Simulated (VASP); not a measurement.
MgAl3:

```
CELL_PARAMETERS angstrom
0.00000 3.85973 0.00000
3.85973 0.00000 0.00000
1.92986 1.92986 -4.29070
ATOMIC_POSITIONS crystal
Mg 0.50000 0.50000 0.00000
Al 0.00000 0.00000 0.00000
Al 0.75000 0.25000 0.50000
Al 0.25000 0.75000 0.50000
```

The cell was built by a generator and needn't be a form met in nature.

* Program: VASP 6.6.1
* Task: relaxation of cell and atoms
* Functional: r2SCAN
* Potentials or basis: VASP PAW PBE potentials, release 64 (Mg, Al)
* Cutoff: 600 eV
* k mesh: 8 × 8 × 8
* Occupations: fermi-dirac, width 0.1 eV
* Spin: no spin polarisation

At the start: pressure 7.5 GPa; volume 15.98 Å³/atom.

**Question.** How do energy, volume and symmetry change on relaxing?

**Answer.** Over 8 steps the energy falls by 58.9 meV/atom and the volume is 17.25 Å³/atom (+8.0 %); space group I4/mmm (No. 139, to 0.05 Å).

Step by step:
```csv
step,energy change (eV),largest force (eV/Å),pressure (GPa),volume (Å³)
1,0.0000,0.0000,7.47,63.92
2,-0.1824,0.0000,-1.79,71.02
3,-0.1839,0.0000,-1.13,70.37
4,-0.2151,0.0000,-0.62,69.72
5,-0.2352,0.0000,0.35,68.72
6,-0.2352,0.0000,0.31,68.77
7,-0.2355,0.0000,-0.10,69.14
8,-0.2355,0.0000,0.03,69.02
```

Final structure:
```
Mg Al
1.0
     0.00000    4.09911    0.00000
     4.09911    0.00000    0.00000
     2.04956    2.04956   -4.10757
Mg Al
1 3
Direct
  0.50000 0.50000 0.00000
  0.00000 0.00000 0.00000
  0.75000 0.25000 0.50000
  0.25000 0.75000 0.50000
```

Caveat: the PAW data sets were made with another functional, which shifts forces and pressure a little.

Cost: the r2SCAN cell relaxation behind this (4 atoms in its input) needed 5.8 min of wall time on one MPI rank of Intel Xeon Platinum 8488C (Sapphire Rapids). Command: `mpirun -np 1 vasp_std > vasp.out`. The host was shared with other jobs.
